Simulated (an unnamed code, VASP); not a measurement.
# CF (F-CC-F chair bilayer, AB): VASP beside the unnamed code, part 2 of 2

Wanted: the spread between two codes on one cell, functional and k mesh. The structure shown is the end of the unnamed-code relaxation below.

VASP 6.6.1 and the unnamed code.

So far: The starting structure; the unnamed code: relaxation, PBE with D3(BJ).

**3. VASP: single point, PBE with D3(BJ)**

Level of this step: PBE with D3(BJ); plane waves and PAW (F, C) (VASP).

The same cell, functional, mesh and smearing now go to VASP, with its own data sets.

Lines of VASP's logs that name or quote its potential files are left out.

Contents of INCAR:

```
SYSTEM = CF
PREC = Accurate
ENCUT = 520
EDIFF = 1E-06
NELM = 120
ISMEAR = -1
SIGMA = 0.05
LREAL = .FALSE.
ALGO = Normal
GGA = PE
IVDW = 12
NBANDS = 30
LORBIT = 11
LWAVE = .FALSE.
LCHARG = .FALSE.
ISIF = 2
LDIPOL = .TRUE.
IDIPOL = 3
DIPOL = 0.5 0.5 0.5
LVHAR = .TRUE.
LASPH = .TRUE.
GGA_COMPAT = .FALSE.
EFERMI = MIDGAP
NELMDL = -8
KPAR = 2
```

Contents of POSCAR:

```
CF
1.0
    2.5977039664      0.0000000000      0.0000000000
   -1.2988519832      2.2496776264      0.0000000000
    0.0000000000      0.0000000000     49.0333333347
F C
4 4
Direct
    0.6666666667      0.3333333333      0.4064454322
    0.3333333334      0.6666666666      0.4724453354
    0.0000000000      1.0000000000      0.5275546646
    0.6666666667      0.3333333333      0.5935545678
    0.6666666667      0.3333333333      0.4344326657
    0.3333333334      0.6666666666      0.4444643009
    0.0000000000      1.0000000000      0.5555356991
    0.6666666667      0.3333333333      0.5655673343
```

Contents of KPOINTS:

```
Automatic mesh
0
Gamma
18 18 1
0 0 0
```

Potentials, in the order of the species: F and C (PBE family, release 64).

Started as:

```bash
> mpirun -np 2 vasp_std
```

Numbers of over 12 decimals in the logs are rounded to 6 here.

The log of the run:

```text
[banner, memory and clock lines left out]
running    2 mpi-ranks, on    1 nodes
 distrk:  each k-point on    1 cores,    2 groups
 distr:  one band on    1 cores,    1 groups

 POSCAR found type information on POSCAR F C
 POSCAR found :  2 types and       8 ions
 LDA part: xc-table for (Slater+PW92), standard interpolation
 POSCAR, INCAR and KPOINTS ok, starting setup
 FFT: planning ... GRIDC
 FFT: planning ... GRID_SOFT
 FFT: planning ... GRID
 WAVECAR not read
 entering main loop
       N       E                     dE             d eps       ncg     rms          rms(c)
DAV:   1     0.409417299994E+03    0.40942E+03   -0.19947E+04  2572   0.117E+03
DAV:   2    -0.512783785839E+01   -0.41455E+03   -0.38529E+03  3156   0.293E+02
DAV:   3    -0.516265523158E+02   -0.46499E+02   -0.46049E+02  2950   0.112E+02
DAV:   4    -0.522389821915E+02   -0.61243E+00   -0.61064E+00  2890   0.148E+01
DAV:   5    -0.522491230745E+02   -0.10141E-01   -0.10125E-01  2892   0.183E+00
DAV:   6    -0.522494331365E+02   -0.31006E-03   -0.30958E-03  2974   0.296E-01
DAV:   7    -0.522494454040E+02   -0.12267E-04   -0.12261E-04  3012   0.506E-02
DAV:   8    -0.522494459386E+02   -0.53461E-06   -0.53431E-06  2722   0.920E-03    0.112E+01
DAV:   9    -0.506771787450E+02    0.15723E+01   -0.31519E+00  2574   0.141E+01    0.606E+00
DAV:  10    -0.504379262128E+02    0.23925E+00   -0.65282E-01  2820   0.553E+00    0.229E+00
DAV:  11    -0.504389681342E+02   -0.10419E-02   -0.13311E-01  2972   0.282E+00    0.503E-01
DAV:  12    -0.504378130694E+02    0.11551E-02   -0.19065E-02  2764   0.124E+00    0.241E-01
DAV:  13    -0.504376611144E+02    0.15195E-03   -0.44914E-03  2930   0.455E-01    0.411E-02
DAV:  14    -0.504376726025E+02   -0.11488E-04   -0.13917E-04  2892   0.951E-02    0.181E-02
DAV:  15    -0.504377262246E+02   -0.53622E-04   -0.39638E-05  2598   0.422E-02    0.776E-03
DAV:  16    -0.504377465733E+02   -0.20349E-04   -0.47749E-06  2910   0.166E-02    0.356E-03
DAV:  17    -0.504377635902E+02   -0.17017E-04   -0.20569E-06  2510   0.106E-02    0.122E-03
DAV:  18    -0.504377739414E+02   -0.10351E-04   -0.49085E-07  2292   0.525E-03    0.119E-03
DAV:  19    -0.504377805837E+02   -0.66423E-05   -0.24217E-07  2208   0.313E-03    0.899E-04
DAV:  20    -0.504377901516E+02   -0.95679E-05   -0.62583E-07  2336   0.361E-03    0.507E-04
DAV:  21    -0.504377922034E+02   -0.20518E-05   -0.83099E-08  2138   0.136E-03    0.418E-04
DAV:  22    -0.504377931644E+02   -0.96100E-06   -0.26863E-08  1942   0.983E-04
   1 F= -.51082989E+02 E0= -.51082989E+02  d E =-.474845E-14
```

Hardware: 2 MPI ranks of Intel Xeon Platinum 8559C (Emerald Rapids), shared host.

OUTCAR, selected parts (step 3):

```text
ion  position               nearest neighbor table
   1  0.667  0.333  0.406-   5 1.37
   2  0.333  0.667  0.472-   6 1.37
   3  0.000  0.000  0.528-   7 1.37
   4  0.667  0.333  0.594-   8 1.37
   5  0.667  0.333  0.434-   1 1.37   6 1.58   6 1.58   6 1.58
   6  0.333  0.667  0.444-   2 1.37   5 1.58   5 1.58   5 1.58
   7  0.000  0.000  0.556-   3 1.37   8 1.58   8 1.58   8 1.58
   8  0.667  0.333  0.566-   4 1.37   7 1.58   7 1.58   7 1.58

  LATTYP: Found a hexagonal cell.
 ALAT       =     2.5977039664
 C/A-ratio  =    18.8756432484

 Subroutine GETGRP returns: Found 12 space group operations
 (whereof  6 operations were pure point group operations)

The static configuration has the point symmetry C_3v.
 The point group associated with its full space group is D_3d.

 Found     37 irreducible k-points:

   k-points           NKPTS =     37   k-points in BZ     NKDIM =     37   number of bands    NBANDS=     30

   dimension x,y,z NGX =    20 NGY =   20 NGZ =  378
   dimension x,y,z NGXF=    40 NGYF=   40 NGZF=  756

   ENCUT  =  520.0 eV  38.22 Ry    6.18 a.u.   4.83  4.83 91.17*2*pi/ulx,y,z

   NELECT =      44.0000    total number of electrons

 k-points in reciprocal lattice and weights: Automatic mesh
   0.00000000  0.00000000  0.00000000       0.003
   0.05555556 -0.00000000  0.00000000       0.019
   0.11111111 -0.00000000  0.00000000       0.019
   0.16666667  0.00000000  0.00000000       0.019
   0.22222222  0.00000000  0.00000000       0.019
   0.27777778  0.00000000  0.00000000       0.019
   0.33333333 -0.00000000  0.00000000       0.019
   0.38888889 -0.00000000  0.00000000       0.019
   0.44444444  0.00000000  0.00000000       0.019
[...]
0.33333333  0.27777778  0.00000000       0.037
   0.33333333  0.33333333  0.00000000       0.006

 dipolmoment           0.000000      0.000000     -0.000002 electrons x Angstroem

 average (electrostatic) potential at core
       1 -85.1541       2 -85.1598       3 -85.1598       4 -85.1541       5 -61.4067
       6 -61.4067       7 -61.4068       8 -61.4068

 E-fermi :  -3.9263

 k-point     1 :       0.0000    0.0000    0.0000
  band No.  band energies     occupation
    ...
     18      -8.5058      2.00000
     19      -5.4537      2.00000
     20      -5.4537      2.00000
     21      -5.4465      2.00000
     22      -5.4465      2.00000
     23      -2.4062      0.00000
     24      -2.1372      0.00000
     25       1.9243      0.00000
     26       1.9243      0.00000
     27       1.9259      0.00000
    ...

 k-point     2 :       0.0556   -0.0000    0.0000
  band No.  band energies     occupation
    ...
     18      -8.5166      2.00000
     19      -5.6714      2.00000
     20      -5.6642      2.00000
     21      -5.5304      2.00000
     22      -5.5226      2.00000
     23      -2.2279      0.00000
     24      -1.9573      0.00000
     25       1.9506      0.00000
     26       1.9568      0.00000
     27       2.1339      0.00000
    ...

 k-point     3 :       0.1111   -0.0000    0.0000
  band No.  band energies     occupation
    ...
     18      -8.5501      2.00000
     19      -6.2051      2.00000
     20      -6.1989      2.00000
     21      -5.7279      2.00000
     22      -5.7182      2.00000
     23      -1.8105      0.00000
     24      -1.5475      0.00000
     25       2.0067      0.00000
     26       2.0383      0.00000
     27       2.5206      0.00000
    ...

 Edisp (eV)   -0.64520

  Total      -0.09436    -0.09436     1.79202     0.00000     0.00000    -0.00000
  in kB      -0.52758    -0.52758    10.01963     0.00000     0.00000    -0.00000
  external pressure =        2.99 kB  Pullay stress =        0.00 kB

  energy-cutoff  :      520.00
  volume of cell :      286.55
      direct lattice vectors                 reciprocal lattice vectors
     2.597703966  0.000000000  0.000000000     0.384955335  0.222254066  0.000000000
    -1.298851983  2.249677626  0.000000000     0.000000000  0.444508132  0.000000000
     0.000000000  0.000000000 49.033333335     0.000000000  0.000000000  0.020394290

 POSITION                                       TOTAL-FORCE (eV/Angst)
 -----------------------------------------------------------------------------------
      1.29885      0.74989     19.92937        -0.000000     -0.000000     -0.358732
      0.00000      1.49979     23.16557         0.000000     -0.000000      0.357273
      0.00000      0.00000     25.86776        -0.000000      0.000000     -0.357273
      1.29885      0.74989     29.10396         0.000000      0.000000      0.358732
      1.29885      0.74989     21.30168         0.000000      0.000000      0.314406
      0.00000      1.49979     21.79357        -0.000000      0.000000     -0.314993
      0.00000      0.00000     27.23977         0.000000     -0.000000      0.314993
      1.29885      0.74989     27.73165        -0.000000      0.000000     -0.314406
 -----------------------------------------------------------------------------------
    total drift:                               -0.000001      0.000001     -0.000197

  FREE ENERGIE OF THE ION-ELECTRON SYSTEM (eV)
  ---------------------------------------------------
  free  energy   TOTEN  =       -51.0829889955 eV

  energy  without entropy=      -51.0829889955  energy(sigma->0) =      -51.08298900

 vacuum level on the upper side and lower side of the slab         2.349         2.349

 total charge
# of ion       s       p       d       tot
------------------------------------------
    1        1.753   4.367   0.000   6.120
    2        1.753   4.367   0.000   6.121
    3        1.753   4.367   0.000   6.121
    4        1.753   4.367   0.000   6.120
    5        0.826   1.631   0.000   2.458
    6        0.826   1.632   0.000   2.458
    7        0.826   1.632   0.000   2.458
    8        0.826   1.631   0.000   2.458
--------------------------------------------------
tot         10.319  23.993   0.000  34.312

[... 3 further parts left out ...]
```

**4. Side by side**

Known differences besides the potentials themselves: the unnamed code cuts the interaction across the vacuum, VASP repeats the sheet with a dipole correction (LDIPOL); the cutoff is 420 eV in the unnamed code and 520 eV in VASP. Total energies have different zeros and are not compared.

Compared:

| quantity | unnamed code | VASP | difference |
| --- | --- | --- | --- |
| gap on the k mesh (eV) | 3.085 | 3.040 | +0.044 |

Forces (eV/Å; atoms numbered as in POSCAR):

| atom | unnamed code x, y, z | VASP x, y, z |
| --- | --- | --- |
| F1 | 0.000, 0.000, 0.000 | 0.000, 0.000, -0.359 |
| F2 | 0.000, 0.000, 0.000 | 0.000, 0.000, 0.357 |
| F3 | 0.000, 0.000, 0.000 | 0.000, 0.000, -0.357 |
| F4 | 0.000, 0.000, 0.000 | 0.000, 0.000, 0.359 |
| C5 | 0.000, 0.000, 0.000 | 0.000, 0.000, 0.314 |
| C6 | 0.000, 0.000, 0.000 | 0.000, 0.000, -0.315 |
| C7 | 0.000, 0.000, 0.000 | 0.000, 0.000, 0.315 |
| C8 | 0.000, 0.000, 0.000 | 0.000, 0.000, -0.314 |

The forces differ by 195 meV/Å r.m.s., where the r.m.s. force is 0.000 eV/Å in the unnamed code and 0.195 eV/Å in VASP: the atoms lie near their places of rest in the unnamed code, so a percentage would say little (all taken over all components). A gap on the mesh is an upper bound, since the band edges may lie between its points. Where the cell holds vacuum, a pressure given here is an average over it and none of the material.

**5. Summary of results**

```
r.m.s. force difference (single point, PBE with D3(BJ))         : 195 meV/Å
difference in gap on the k mesh (single point, PBE with D3(BJ)) : 0.044 eV
```

What this shows: The r.m.s. force difference is 195 meV/Å (single point, PBE with D3(BJ)), beyond the 12 meV/Å picked in this series as the mark of a large difference. What causes the difference of the single point, PBE with D3(BJ) pair stays open here. How closely two codes agree says nothing of how well the functional describes the real material.

[Lines on the potential files, build, host, timing and source positions are cut from VASP's logs without a mark.]

[Logs are printed without paths, hosts, clocks, repeated set-up lines and the standing remarks that a program may print on its own settings, such as how far it seeks lower states.]

[Hosts, paths, dates, database ids (printed as entryN), source tags and the programs' standing remarks are cut or masked in the printed files.]

[VASP runs that did not converge can be left out without a line of their own.]
